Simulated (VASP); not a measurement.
Here is the system:

```
GaP
1.0
    0.00000     2.71440     2.76199
    2.69435     0.00000     2.76199
    2.69435     2.71440     0.00000
Ga P
1 1
Direct
  0.00000   0.00000   0.00000
  0.23423   0.26576   0.26576
```

All values below come from PBE GGA, VASP's PBE PAW potentials (set 64) (plane waves; VASP). Settings: 400 eV cut-off, 8×8×8 Γ-centred mesh, Gaussian smearing of 0.050 eV, potentials Ga_d P.

Task: Give the stress tensor in GPa (positive for a compressed cell).

Result: 
```
 3.20   0.00   0.00
 0.00   3.03  -2.65
 0.00  -2.65   1.70
```
The pressure is its mean diagonal, 2.64 GPa.

The compound is GaP in the zinc blende structure. The cell was not relaxed at this level, atoms are displaced from their ideal sites.
